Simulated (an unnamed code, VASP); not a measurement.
# Cross-check of TiTe2 between VASP and the unnamed code, part 2 of 3

One calculation is typed for both programs; each brings its own data sets. How far apart do they land? The cell is taken from a series of runs on this material, whose earlier steps may have relaxed, scaled, displaced or heated it; both programs get it as it stands.

VASP 6.6.1 and the unnamed code.

So far: Set-up; the unnamed code: zone-centre phonons, PBE, pair 1.

## (3) VASP: zone-centre phonons, PBE, pair 1

Level of this step: PBE, no spin polarisation; plane waves and PAW (Ti_sv, Te) (VASP).

The same cell, functional, mesh and smearing now go to VASP, with its own data sets.

Lines of VASP's logs that name or quote its potential files are left out.

The input, INCAR:

```
SYSTEM = TiTe2
PREC = Accurate
ENCUT = 500
EDIFF = 1E-08
NELM = 120
ISMEAR = 1
SIGMA = 0.2
LREAL = .FALSE.
ALGO = Normal
GGA = PE
NBANDS = 18
LASPH = .TRUE.
LORBIT = 11
LWAVE = .FALSE.
LCHARG = .FALSE.
ISIF = 2
IBRION = 8
GGA_COMPAT = .FALSE.
NELMDL = -8
KPAR = 2
```

The input, POSCAR:

```
TiTe2
1.0
    3.7539879042      0.0000000000      0.0000000000
   -1.8769939521      3.4136013351      0.0000000000
    0.0000000000      0.0000000000     30.4240000000
Ti Te
1 2
Direct
    0.0000000000      0.0000000000      0.3286878780
    0.3298273037      0.6596546074      0.3845892551
    0.6701726963      0.3403453926      0.2727865009
```

The input, KPOINTS:

```
Automatic mesh
0
Gamma
12 12 1
0 0 0
```

The projector-augmented-wave data sets are Ti_sv and Te (PBE family, release 64).

Run with:

```sh
$ mpirun -np 2 vasp_std
```

Numbers of over 12 decimals in the logs are rounded to 6 here.

Output:

```text
[banner, memory and clock lines left out]
running    2 mpi-ranks, on    1 nodes
 distrk:  each k-point on    1 cores,    2 groups
 distr:  one band on    1 cores,    1 groups

 POSCAR found type information on POSCAR TiTe
 POSCAR found :  2 types and       3 ions
 LDA part: xc-table for (Slater+PW92), standard interpolation
 POSCAR, INCAR and KPOINTS ok, starting setup
 FFT: planning ... GRIDC
 FFT: planning ... GRID_SOFT
 FFT: planning ... GRID
 WAVECAR not read
 entering main loop
       N       E                     dE             d eps       ncg     rms          rms(c)
DAV:   1     0.147782217263E+03    0.14778E+03   -0.98069E+03  1892   0.931E+02
DAV:   2     0.133493711023E+01   -0.14645E+03   -0.14367E+03  2042   0.218E+02
DAV:   3    -0.175464715435E+02   -0.18881E+02   -0.18768E+02  2876   0.711E+01
DAV:   4    -0.186339403764E+02   -0.10875E+01   -0.10831E+01  2130   0.168E+01
DAV:   5    -0.187444118368E+02   -0.11047E+00   -0.11039E+00  2474   0.424E+00
DAV:   6    -0.187455160712E+02   -0.11042E-02   -0.11041E-02  2216   0.519E-01
DAV:   7    -0.187455490269E+02   -0.32956E-04   -0.32955E-04  2460   0.818E-02
DAV:   8    -0.187455493128E+02   -0.28587E-06   -0.28601E-06  2136   0.824E-03    0.118E+01
DAV:   9    -0.189305589434E+02   -0.18501E+00   -0.43860E+01  1786   0.407E+01    0.175E+01
DAV:  10    -0.167131035290E+02    0.22175E+01   -0.51456E+01  1976   0.398E+01    0.675E+00
DAV:  11    -0.162781333835E+02    0.43497E+00   -0.14603E+00  1744   0.811E+00    0.311E+00
DAV:  12    -0.161765406670E+02    0.10159E+00   -0.15313E+00  2170   0.788E+00    0.193E+00
DAV:  13    -0.161684359974E+02    0.81047E-02   -0.63709E-01  1866   0.570E+00    0.124E+00
DAV:  14    -0.161465316707E+02    0.21904E-01   -0.15603E-01  1812   0.283E+00    0.319E-01
[...]
DAV:  26    -0.161462124983E+02   -0.15242E-05   -0.17743E-08  1648   0.721E-04    0.727E-04
DAV:  27    -0.161462153855E+02   -0.28872E-05   -0.11651E-07  1608   0.171E-03    0.110E-03
DAV:  28    -0.161462155059E+02   -0.12036E-06   -0.18495E-09  1392   0.390E-04    0.769E-04
DAV:  29    -0.161462162170E+02   -0.71112E-06   -0.94235E-09  1344   0.324E-04    0.176E-04
DAV:  30    -0.161462163239E+02   -0.10692E-06   -0.20866E-10  1328   0.181E-04    0.162E-04
DAV:  31    -0.161462164091E+02   -0.85192E-07   -0.83356E-11  1282   0.152E-04    0.747E-05
DAV:  32    -0.161462164375E+02   -0.28373E-07    0.47315E-10  1192   0.671E-05    0.332E-05
DAV:  33    -0.161462164438E+02   -0.62601E-08    0.72420E-10   994   0.335E-05
   1 F= -.16146216E+02 E0= -.16146919E+02  d E =0.210709E-02
 Linear response reoptimize wavefunctions to high precision
DAV:   1    -0.161462164466E+02   -0.28267E-08    0.74913E-10  1250   0.176E-05
DAV:   2    -0.161462164466E+02   -0.18190E-11    0.78167E-10   982   0.720E-06
 Linear response DOF=           6
 Linear response progress:
  Degree of freedom:   1/  6
       N       E                     dE             d eps       ncg     rms          rms(c)
RMM:   1    -0.740128695175E+00   -0.74013E+00    0.12088E+01  1570   0.136E+02
RMM:   2    -0.695570860962E+00    0.44558E-01   -0.42116E-01  2654   0.488E+00    0.210E-01
RMM:   3    -0.693910180282E+00    0.16607E-02   -0.24156E-02  3017   0.104E+00    0.108E-01
RMM:   4    -0.694430822354E+00   -0.52064E-03   -0.16875E-02  3554   0.466E-01    0.412E-02
RMM:   5    -0.695526584826E+00   -0.10958E-02   -0.90913E-04  3566   0.154E-01    0.314E-02
RMM:   6    -0.696135626432E+00   -0.60904E-03   -0.28577E-04  3324   0.814E-02    0.182E-02
RMM:   7    -0.696521454364E+00   -0.38583E-03   -0.51027E-05  3496   0.424E-02    0.494E-03
RMM:   8    -0.696347374237E+00    0.17408E-03   -0.22879E-05  3828   0.210E-02    0.146E-03
RMM:   9    -0.696368922758E+00   -0.21549E-04   -0.12328E-05  3905   0.972E-03    0.482E-04
RMM:  10    -0.696372750822E+00   -0.38281E-05   -0.85585E-06  4089   0.524E-03    0.363E-04
RMM:  11    -0.696389095146E+00   -0.16344E-04   -0.68054E-06  3706   0.343E-03    0.146E-04
[...]
RMM:  16    -0.702095338894E+00   -0.12757E-05   -0.10274E-06  3681   0.517E-04    0.136E-04
RMM:  17    -0.702095234542E+00    0.10435E-06   -0.85006E-07  4166   0.422E-04    0.158E-04
RMM:  18    -0.702095237825E+00   -0.32832E-08   -0.67627E-07  4225   0.360E-04    0.192E-04
RMM:  19    -0.702095576318E+00   -0.33849E-06   -0.64995E-07  3622   0.318E-04    0.186E-04
RMM:  20    -0.702095517730E+00    0.58588E-07   -0.50788E-07  3863   0.273E-04    0.221E-04
RMM:  21    -0.702095560742E+00   -0.43012E-07   -0.48609E-07  3650   0.245E-04    0.226E-04
RMM:  22    -0.702095674322E+00   -0.11358E-06   -0.44791E-07  3551   0.223E-04    0.226E-04
RMM:  23    -0.702095808435E+00   -0.13411E-06   -0.35192E-07  3504   0.197E-04    0.223E-04
 first order change of Fermi-energy   0.16664E-02
 force on displaced ion       1 direction 2 :   0.000  -2.917   0.645
 Linear response progress:
  Degree of freedom:   3/  6
       N       E                     dE             d eps       ncg     rms          rms(c)
RMM:   1    -0.778152314216E+00   -0.77815E+00    0.20992E+01  1554   0.141E+02
RMM:   2    -0.738902393082E+00    0.39250E-01   -0.37097E-01  2646   0.467E+00    0.230E-01
RMM:   3    -0.734829058317E+00    0.40733E-02   -0.25138E-02  3002   0.110E+00    0.124E-01
[...]
RMM:  13    -0.736484962906E+00    0.25950E-06   -0.12268E-05  3806   0.521E-03    0.793E-05
RMM:  14    -0.736486866081E+00   -0.19032E-05   -0.95141E-06  3557   0.459E-03    0.746E-05
[...]
RMM:  29    -0.736487307453E+00   -0.54847E-07    0.95537E-07  3112   0.135E-03    0.152E-04
RMM:  30    -0.736487361324E+00   -0.53871E-07    0.83280E-07  3713   0.128E-03    0.170E-04
RMM:  31    -0.736487401079E+00   -0.39755E-07    0.11959E-06  3556   0.121E-03    0.188E-04
RMM:  32    -0.736487444025E+00   -0.42946E-07    0.96784E-07  3041   0.114E-03    0.206E-04
RMM:  33    -0.736487475993E+00   -0.31968E-07    0.13475E-06  3588   0.109E-03    0.221E-04
RMM:  34    -0.736487513490E+00   -0.37497E-07    0.11267E-06  2711   0.103E-03    0.237E-04
RMM:  35    -0.736487539995E+00   -0.26504E-07    0.14290E-06  3828   0.987E-04    0.249E-04
RMM:  36    -0.736487572371E+00   -0.32376E-07    0.12041E-06  2613   0.940E-04    0.264E-04
 first order change of Fermi-energy  -0.13939E-02
 force on displaced ion       1 direction 3 :   0.000   0.642  -8.869
 Linear response progress:
  Degree of freedom:   4/  6
       N       E                     dE             d eps       ncg     rms          rms(c)
RMM:   1    -0.426327745656E-01   -0.42633E-01    0.16235E-02  6394   0.106E+00
RMM:   2    -0.414192083634E-01    0.12136E-02   -0.40957E-03  5447   0.332E-01    0.703E-02
RMM:   3    -0.416004163977E-01   -0.18121E-03   -0.69248E-04  6171   0.122E-01    0.392E-02
RMM:   4    -0.416770125520E-01   -0.76596E-04   -0.13959E-04  6712   0.509E-02    0.309E-02
RMM:   5    -0.418103360527E-01   -0.13332E-03   -0.40108E-05  5496   0.361E-02    0.120E-02
RMM:   6    -0.418142344434E-01   -0.38984E-05   -0.13938E-05  5758   0.236E-02    0.510E-03
RMM:   7    -0.418079076031E-01    0.63268E-05   -0.44377E-06  6677   0.981E-03    0.226E-03
RMM:   8    -0.418051249679E-01    0.27826E-05   -0.13174E-06  6756   0.406E-03    0.476E-04
RMM:   9    -0.418057054237E-01   -0.58046E-06   -0.30061E-06  6812   0.187E-03    0.365E-04
RMM:  10    -0.418060721784E-01   -0.36675E-06    0.84116E-07  6955   0.926E-04    0.962E-05
RMM:  11    -0.418061276720E-01   -0.55494E-07   -0.63327E-07  6985   0.481E-04    0.412E-05
RMM:  12    -0.418060733297E-01    0.54342E-07    0.29946E-07  6969   0.253E-04    0.192E-05
RMM:  13    -0.418060883742E-01   -0.15045E-07   -0.34215E-07  7169   0.141E-04    0.150E-05
RMM:  14    -0.418061044192E-01   -0.16045E-07    0.11561E-07  6894   0.805E-05    0.329E-06
RMM:  15    -0.418061060454E-01   -0.16263E-08   -0.81176E-08  7203   0.456E-05    0.169E-06
 first order change of Fermi-energy  -0.29857E-02
 force on displaced ion       2 direction 1 :  -2.671  -0.001   0.001
 Linear response progress:
  Degree of freedom:   5/  6
       N       E                     dE             d eps       ncg     rms          rms(c)
RMM:   1    -0.440273278894E-01   -0.44027E-01    0.17624E-02  3725   0.107E+00
RMM:   2    -0.426491623588E-01    0.13782E-02   -0.42566E-03  3255   0.338E-01    0.718E-02
RMM:   3    -0.428428771363E-01   -0.19371E-03   -0.72344E-04  3492   0.127E-01    0.428E-02
RMM:   4    -0.429218023187E-01   -0.78925E-04   -0.14214E-04  3551   0.601E-02    0.346E-02
RMM:   5    -0.429721980789E-01   -0.50396E-04   -0.47081E-05  3205   0.455E-02    0.310E-02
RMM:   6    -0.430686820906E-01   -0.96484E-04   -0.24350E-05  3036   0.373E-02    0.476E-03
RMM:   7    -0.430661274208E-01    0.25547E-05   -0.86078E-06  3944   0.154E-02    0.287E-03
RMM:   8    -0.430616793606E-01    0.44481E-05   -0.17995E-06  3884   0.580E-03    0.612E-04
RMM:   9    -0.430640224437E-01   -0.23431E-05   -0.15612E-06  4106   0.267E-03    0.395E-04
RMM:  10    -0.430640211528E-01    0.12910E-08    0.13755E-07  4078   0.126E-03    0.184E-04
RMM:  11    -0.430641697407E-01   -0.14859E-06   -0.69193E-07  4012   0.676E-04    0.511E-05
RMM:  12    -0.430640206990E-01    0.14904E-06    0.36254E-07  4107   0.361E-04    0.255E-05
RMM:  13    -0.430640539899E-01   -0.33291E-07   -0.50377E-07  4116   0.204E-04    0.132E-05
RMM:  14    -0.430640684637E-01   -0.14474E-07    0.67124E-08  3996   0.113E-04    0.666E-06
RMM:  15    -0.430640658454E-01    0.26183E-08   -0.13196E-07  4163   0.646E-05    0.315E-06
RMM:  16    -0.430640799572E-01   -0.14112E-07    0.24018E-08  3840   0.391E-05    0.377E-06
RMM:  17    -0.430640851793E-01   -0.52221E-08   -0.37468E-08  3885   0.257E-05    0.332E-06
 first order change of Fermi-energy   0.27675E-01
 force on displaced ion       2 direction 2 :   0.000  -2.705   0.309
 Linear response progress:
  Degree of freedom:   6/  6
       N       E                     dE             d eps       ncg     rms          rms(c)
RMM:   1    -0.802018090132E-01   -0.80202E-01    0.33848E-02  3718   0.118E+00
RMM:   2    -0.785553586354E-01    0.16465E-02   -0.47476E-03  3345   0.353E-01    0.113E-01
RMM:   3    -0.787528503314E-01   -0.19749E-03   -0.86281E-04  3059   0.205E-01    0.114E-01
RMM:   4    -0.786622377732E-01    0.90613E-04   -0.41375E-04  2938   0.157E-01    0.488E-02
RMM:   5    -0.786755509017E-01   -0.13313E-04   -0.10999E-04  3334   0.620E-02    0.350E-02
RMM:   6    -0.787251279933E-01   -0.49577E-04   -0.37656E-05  3365   0.407E-02    0.933E-03
RMM:   7    -0.787221054579E-01    0.30225E-05   -0.10923E-05  3781   0.184E-02    0.532E-03
RMM:   8    -0.787211092692E-01    0.99619E-06   -0.38912E-06  3973   0.882E-03    0.262E-03
RMM:   9    -0.787206474127E-01    0.46186E-06   -0.11525E-06  3884   0.429E-03    0.109E-03
RMM:  10    -0.787217228769E-01   -0.10755E-05   -0.21266E-06  3992   0.204E-03    0.598E-04
RMM:  11    -0.787221115637E-01   -0.38869E-06    0.12797E-06  3670   0.134E-03    0.400E-04
RMM:  12    -0.787220052477E-01    0.10632E-06   -0.59857E-07  3924   0.649E-04    0.100E-04
RMM:  13    -0.787221803651E-01   -0.17512E-06   -0.65816E-07  3704   0.356E-04    0.337E-05
RMM:  14    -0.787223895232E-01   -0.20916E-06   -0.50617E-07  3701   0.234E-04    0.758E-05
RMM:  15    -0.787225507675E-01   -0.16124E-06   -0.43829E-07  3774   0.140E-04    0.321E-05
RMM:  16    -0.787226143677E-01   -0.63600E-07   -0.52193E-08  3838   0.807E-05    0.234E-05
RMM:  17    -0.787226476083E-01   -0.33241E-07   -0.40735E-08  3575   0.668E-05    0.706E-06
RMM:  18    -0.787226454383E-01    0.21700E-08   -0.11237E-08  4042   0.327E-05    0.735E-06
 first order change of Fermi-energy   0.16674E+00
 force on displaced ion       2 direction 3 :  -0.000   0.320  -6.166
 Linear response finished
```

Hardware: 2 MPI ranks of Intel Xeon Platinum 8259CL at 2.50GHz (Skylake/Cascade Lake), shared host.

From OUTCAR (step 3):

```text
ion  position               nearest neighbor table
   1  0.000  0.000  0.329-   3 2.79   3 2.79   2 2.79   2 2.79   3 2.82   2 2.82
   2  0.330  0.660  0.385-   1 2.79   1 2.79   1 2.82
   3  0.670  0.340  0.273-   1 2.79   1 2.79   1 2.82

  LATTYP: Found a base centered orthorhombic cell.
 ALAT       =     3.7539879042
 B/A-ratio  =     1.8186533480
 C/A-ratio  =     8.1044480633

 Subroutine GETGRP returns: Found  4 space group operations
 (whereof  2 operations were pure point group operations)

The static configuration has the point symmetry C_1h.
 The point group associated with its full space group is C_2h.

 Found     43 irreducible k-points:

   k-points           NKPTS =     43   k-points in BZ     NKDIM =     43   number of bands    NBANDS=     18

   dimension x,y,z NGX =    28 NGY =   28 NGZ =  224
   dimension x,y,z NGXF=    56 NGYF=   56 NGZF=  448

   ENCUT  =  500.0 eV  36.75 Ry    6.06 a.u.   6.84  7.10 55.47*2*pi/ulx,y,z

   NELECT =      24.0000    total number of electrons

 k-points in reciprocal lattice and weights: Automatic mesh
   0.00000000  0.00000000  0.00000000       0.007
   0.08333333  0.00000000  0.00000000       0.028
   0.16666667  0.00000000  0.00000000       0.028
   0.25000000  0.00000000  0.00000000       0.028
   0.33333333  0.00000000  0.00000000       0.028
   0.41666667 -0.00000000  0.00000000       0.028
   0.50000000  0.00000000  0.00000000       0.014
   0.00000000  0.08333333  0.00000000       0.014
   0.08333333  0.08333333  0.00000000       0.028
[...]
0.16666667  0.41666667  0.00000000       0.014
   0.00000000  0.50000000  0.00000000       0.007

 average (electrostatic) potential at core
       1 -84.2662       2 -96.5152       3 -96.5152

  Total       -0.3818463     -1.6237311      0.0153990      0.0000000     -0.0019956      0.0000000
  in kB       -1.5691959     -6.6727169      0.0632822      0.0000000     -0.0082008      0.0000000
  external PRESSURE =      -2.7262102 kB  Pullay stress =       0.0000000 kB

  energy-cutoff  :      500.00
  volume of cell :      389.87
      direct lattice vectors                 reciprocal lattice vectors
     3.753987904  0.000000000  0.000000000     0.266383384  0.146472875  0.000000000
    -1.876993952  3.413601335  0.000000000     0.000000000  0.292945749  0.000000000
     0.000000000  0.000000000 30.424000000     0.000000000  0.000000000  0.032868788

 POSITION                                       TOTAL-FORCE (eV/Angst)
 -----------------------------------------------------------------------------------
      0.00000      0.00000     10.00000         0.000000     -0.000000      0.000000
      0.00000      2.25180     11.70074        -0.000000     -0.000416      0.008216
      1.87699      1.16180      8.29926         0.000000      0.000416     -0.008216
 -----------------------------------------------------------------------------------
    total drift:                                0.000000      0.000002     -0.000020

 Eigenvectors and eigenvalues of the dynamical matrix
 ----------------------------------------------------

   1 f  =    7.360758 THz    46.249008 2PiTHz  245.528468 cm-1    30.441637 meV
             X         Y         Z           dx          dy          dz
      0.000000  0.000000 10.000000     0.000000   -0.097639    0.912432
      0.000000  2.251798 11.700743     0.000000    0.029821   -0.279424
      1.876994  1.161803  8.299257    -0.000000    0.029821   -0.279424

   2 f  =    4.161208 THz    26.145642 2PiTHz  138.802962 cm-1    17.209366 meV
             X         Y         Z           dx          dy          dz
      0.000000  0.000000 10.000000     0.000000   -0.911110   -0.097718
      0.000000  2.251798 11.700743    -0.000000    0.281573    0.029690
      1.876994  1.161803  8.299257    -0.000000    0.281573    0.029690

   3 f  =    3.922431 THz    24.645363 2PiTHz  130.838225 cm-1    16.221865 meV
             X         Y         Z           dx          dy          dz
      0.000000  0.000000 10.000000    -0.917087   -0.000000    0.000000
      0.000000  2.251798 11.700743     0.281914   -0.000000    0.000000
      1.876994  1.161803  8.299257     0.281914    0.000000   -0.000000

   4 f  =    3.895553 THz    24.476479 2PiTHz  129.941649 cm-1    16.110704 meV
             X         Y         Z           dx          dy          dz
      0.000000  0.000000 10.000000     0.000000    0.000000    0.000000
      0.000000  2.251798 11.700743    -0.000000   -0.054376    0.705013
      1.876994  1.161803  8.299257    -0.000000    0.054376   -0.705013

   5 f  =    2.790328 THz    17.532146 2PiTHz   93.075316 cm-1    11.539863 meV
             X         Y         Z           dx          dy          dz
      0.000000  0.000000 10.000000    -0.000000   -0.000000   -0.000000
      0.000000  2.251798 11.700743     0.707107    0.000000    0.000000
      1.876994  1.161803  8.299257    -0.707107   -0.000000   -0.000000

   6 f  =    2.734189 THz    17.179418 2PiTHz   91.202736 cm-1    11.307693 meV
             X         Y         Z           dx          dy          dz
      0.000000  0.000000 10.000000     0.000000    0.000000   -0.000000
      0.000000  2.251798 11.700743    -0.000000    0.705013    0.054376
      1.876994  1.161803  8.299257     0.000000   -0.705013   -0.054376

   7 f/i=    0.000282 THz     0.001774 2PiTHz    0.009420 cm-1     0.001168 meV
             X         Y         Z           dx          dy          dz
      0.000000  0.000000 10.000000     0.000000    0.038157    0.395595
      0.000000  2.251798 11.700743     0.000000    0.062276    0.645868
      1.876994  1.161803  8.299257     0.000000    0.062276    0.645868

   8 f/i=    0.005223 THz     0.032816 2PiTHz    0.174215 cm-1     0.021600 meV
             X         Y         Z           dx          dy          dz
      0.000000  0.000000 10.000000     0.398686   -0.000000   -0.000000
      0.000000  2.251798 11.700743     0.648479   -0.000000   -0.000000
      1.876994  1.161803  8.299257     0.648479   -0.000000   -0.000000

   9 f/i=    0.013675 THz     0.085921 2PiTHz    0.456139 cm-1     0.056554 meV
             X         Y         Z           dx          dy          dz
      0.000000  0.000000 10.000000    -0.000000    0.398609   -0.037726
      0.000000  2.251798 11.700743    -0.000000    0.644941   -0.062408
      1.876994  1.161803  8.299257    -0.000000    0.644941   -0.062408

 ELASTIC MODULI CONTR FROM IONIC RELAXATION (kBar)
 Direction    XX          YY          ZZ          XY          YZ          ZX
 --------------------------------------------------------------------------------
 XX         -60.9299    -43.7779    -99.7573     -0.0000     32.0377      0.0000
 YY         -43.7779    -53.6939    -94.5784     -0.0000    -20.9216      0.0000
 ZZ         -99.7573    -94.5784   -186.9138     -0.0000      7.2019      0.0000
 XY          -0.0000     -0.0000     -0.0000    -13.5417     -0.0000     32.7546
 YZ          32.0377    -20.9216      7.2019     -0.0000   -103.6629      0.0000
 ZX           0.0000      0.0000      0.0000     32.7546      0.0000    -79.2266
 --------------------------------------------------------------------------------
```

This run has no spin polarisation, so a moment on Ti, if there is one, isn't seen.

## (4) Differences

Known differences besides the potentials themselves: the unnamed code cuts the interaction across the vacuum, VASP repeats the sheet without a dipole correction; the data sets hold 44 valence electrons in the unnamed code (on its PAW soft_1 files) and 24 in VASP; the cutoff is 420 eV in the unnamed code and 500 eV in VASP. Total energies have different zeros and are not compared.

Both answers:

| quantity | unnamed code | VASP | difference |
| --- | --- | --- | --- |
| optical mode 1 (cm⁻¹) | 91.3 | 91.2 | +0.10 % |
| optical mode 2 (cm⁻¹) | 92.8 | 93.1 | -0.32 % |
| optical mode 3 (cm⁻¹) | 130.0 | 129.9 | +0.04 % |
| optical mode 4 (cm⁻¹) | 130.2 | 130.8 | -0.47 % |
| optical mode 5 (cm⁻¹) | 137.1 | 138.8 | -1.26 % |
| optical mode 6 (cm⁻¹) | 245.6 | 245.5 | +0.03 % |

Modes are paired by rising frequency, not by their patterns, so a pair may set unlike modes beside each other; they are those without the splitting of longitudinal modes. Where the cell holds vacuum, a pressure given here is an average over it and none of the material.

(Part 2 of 3 ends here.)

[Lines on the potential files, build, host, timing and source positions are cut from VASP's logs without a mark.]

[Logs are printed without paths, hosts, clocks, repeated set-up lines and the standing remarks that a program may print on its own settings, such as how far it seeks lower states.]

[Hosts, paths, dates, database ids (printed as entryN), source tags and the programs' standing remarks are cut or masked in the printed files.]

[VASP runs that did not converge can be left out without a line of their own.]
